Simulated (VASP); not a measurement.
Input of a VASP 6.6.1 run:

File INCAR:

```
PREC     = Accurate       # precision mode
ENCUT    = 520            # plane-wave cutoff, eV
EDIFF    = 1E-6           # SCF threshold, eV
ISMEAR   = 0              # smearing method
SIGMA    = 0.05           # smearing width, eV
LREAL    = False          # projectors in reciprocal space
LASPH    = True           # aspherical terms in the spheres
NELM     = 150            # most SCF steps
ALGO     = Normal         # electronic algorithm
ISIF     = 2              # what is computed and relaxed
LWAVE    = False          # write WAVECAR
LCHARG   = False          # write CHGCAR
LNONCOLLINEAR= True           # non-collinear magnetism
MAGMOM   = 1.882 2.441 0.697 0 0 0 # initial moments
LORBIT   = 11             # projections on sites
LSORBIT  = True           # spin-orbit coupling
GGA_COMPAT= False        
LORBMOM  = True         
LMAXMIX  = 6              # l up to which the mixer works
LDAU     = True           # DFT+U
LDAUTYPE = 2            
LDAUL    = 3 -1           # shell
LDAUU    = 3 0            # U, eV
LDAUJ    = 0 0          
LDAUPRINT= 1            
GGA      = PS             # functional
```

Contents of KPOINTS:

```
regular mesh
0
Gamma
  7 7 7
```

Contents of POSCAR:

```
TbO
1.0
    2.7838380500      0.0000000000      0.0000000000
    0.0000000000      2.7838380500      0.0000000000
    0.0000000000      0.0000000000      2.7838380500
Tb O
1 1
Direct
    0.0000000000      0.0000000000      0.0000000000
    0.5000000000      0.5000000000      0.5000000000
```

Potentials or basis: VASP PAW PBE potentials, release 64 (Tb, O).

Run with:

```sh
$ cat potpaw_PBE.64/Tb/POTCAR potpaw_PBE.64/O/POTCAR > POTCAR
$ mpirun -np 1 vasp_ncl > vasp.out
```

(1) Predict the net moment.

(2) Estimate the pressure.

Answers

(1) 6.16 μB per cell.

(2) 39.9 GPa.

Caveat: the magnetic or orbital state may not be the lowest; the pressure on the cell as given is tens of GPa; the PAW data sets were made with another functional, which shifts forces and pressure a little.

The PBEsol+U single point with spin-orbit coupling behind this (2 atoms in its input) took 8.6 min of wall time on one MPI rank of Intel Xeon 6975P-C (Granite Rapids). The host was shared with other jobs.
